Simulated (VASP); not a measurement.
```xyz
17
Lattice="5.4756 0.0000 0.0000 0.0000 5.4756 0.0000 0.0000 0.0000 19.9238" Properties=species:S:1:pos:R:3 pbc="T T T"
Ir     1.3689     1.3689     7.0580
Ir     4.1067     1.3689     7.0580
Ir     1.3689     4.1067     7.0580
Ir     4.1067     4.1067     7.0580
Ir     0.0000     0.0000     8.9939
Ir     2.7378     0.0000     8.9939
Ir     0.0000     2.7378     8.9939
Ir     2.7378     2.7378     8.9939
Ir     1.3689     1.3689    10.9299
Ir     4.1067     1.3689    10.9299
Ir     1.3689     4.1067    10.9299
Ir     4.1067     4.1067    10.9299
Ir     0.0000     0.0000    12.8658
Ir     2.7378     0.0000    12.8658
Ir     0.0000     2.7378    12.8658
Ir     2.7378     2.7378    12.8658
S      1.3689     0.0000    14.7261
```

Computed with PBE GGA, VASP's PBE PAW potentials (set 64) (plane waves; VASP). Settings: PREC = Normal, EDIFF = 1E-5, 400 eV cut-off, 5×5×1 Γ-centred mesh, first-order Methfessel-Paxton smearing of 0.10 eV, potentials Ir S.

### Question
The ions are relaxed in a fixed cell. S starts on a bridge site, and the symmetry of the start is kept, so S can't slide off to a hollow site even if that is lower in energy. Which structure does the run end with?

### Answer

```xyz
17
Lattice="5.4756 0.0000 0.0000 0.0000 5.4756 0.0000 0.0000 0.0000 19.9238" Properties=species:S:1:pos:R:3 pbc="T T T"
Ir     1.3689     1.3552     7.1366
Ir     4.1067     1.3718     7.1343
Ir     1.3689     4.1204     7.1366
Ir     4.1067     4.1038     7.1343
Ir     5.4742     0.0000     8.9782
Ir     2.7392     0.0000     8.9782
Ir     0.0063     2.7378     8.9684
Ir     2.7315     2.7378     8.9684
Ir     1.3689     1.3745    10.9381
Ir     4.1067     1.3590    10.9483
Ir     1.3689     4.1011    10.9381
Ir     4.1067     4.1166    10.9483
Ir     5.4173     0.0000    12.8829
Ir     2.7961     0.0000    12.8829
Ir     5.4640     2.7378    12.7761
Ir     2.7494     2.7378    12.7761
S      1.3689     0.0000    14.5906
```

### Question
How much energy does the relaxation gain?

### Answer
The energy (σ→0) changes by -23.9 meV/atom, in 10 ionic steps.

```tsv
step	E(σ→0) (eV)	max force (eV/Å)	pressure (GPa)	volume (Å³)
1	-136.4692	1.453	-4.59	597.36
2	-136.7951	0.459	-3.32	597.36
3	-136.8056	0.541	-2.96	597.36
4	-136.8534	0.287	-2.57	597.36
5	-136.8595	0.361	-2.36	597.36
6	-136.8725	0.149	-2.07	597.36
7	-136.8726	0.109	-2.10	597.36
8	-136.8749	0.047	-2.04	597.36
9	-136.8751	0.061	-2.01	597.36
10	-136.8756	0.026	-1.97	597.36
```

The cell is a thin slab with vacuum, built from Ir (fcc): (100) face, S adsorbed on a bridge site and held there by symmetry, so the end structure needn't be a true minimum.
